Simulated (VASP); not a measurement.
Calculation: LDA (Ceperley-Alder, Perdew-Zunger), VASP's LDA PAW potentials (set 64) (plane waves; VASP).

VASP input:

### KPOINTS
```
Automatic mesh
0
Gamma
16 16 9
0 0 0
```

INCAR:
```
! general
SYSTEM  = ZrS2
PREC    = Accurate
ENCUT   = 400   ! plane-wave cut-off (eV)
LREAL   = .FALSE.
LASPH   = .TRUE.   ! aspherical one-centre terms
NBANDS  = 48

! electronic loop
EDIFF   = 1E-7   ! SCF stop (eV)
NELM    = 100
ALGO    = Normal
LMAXMIX = 4

! smearing
ISMEAR  = 0
SIGMA   = 0.01   ! width (eV)

! output
LWAVE   = .FALSE.
LCHARG  = .FALSE.
NEDOS   = 1001

! other
LOPTICS = .TRUE.
CSHIFT  = 0.1
```

File POSCAR:
```
ZrS2
5.6432260
  0.6378966468   0.0000000000   0.0000000000
 -0.3189483234   0.5524347249   0.0000000000
  0.0000000000   0.0000000000   1.0000000569
Zr S
1 2
Cart
  0.0000000000   0.0000000000   0.0000000000
  0.3189486423   0.1841447241   0.7428641225
 -0.0000003190   0.3682900007   0.2571359343
```

POTCAR, in this order: Zr_sv S (LDA.64 set). Program: vasp_std.

Problem. What will the output report for the number of irreducible k-points (NKPTS), largest plane-wave count, number of space-group operations, FFT grid (NGX, NGY, NGZ)?

Solution. 
* **number of irreducible k-points (NKPTS)**: 234
* **largest plane-wave count**: 1166
* **number of space-group operations**: 12
* **FFT grid (NGX, NGY, NGZ)**: 24 × 24 × 40

The structure comes from a computed database's ZrS2 entry (P-3m1); how it stands against other phases isn't given here. It was relaxed first, which changed the volume by -11 %.
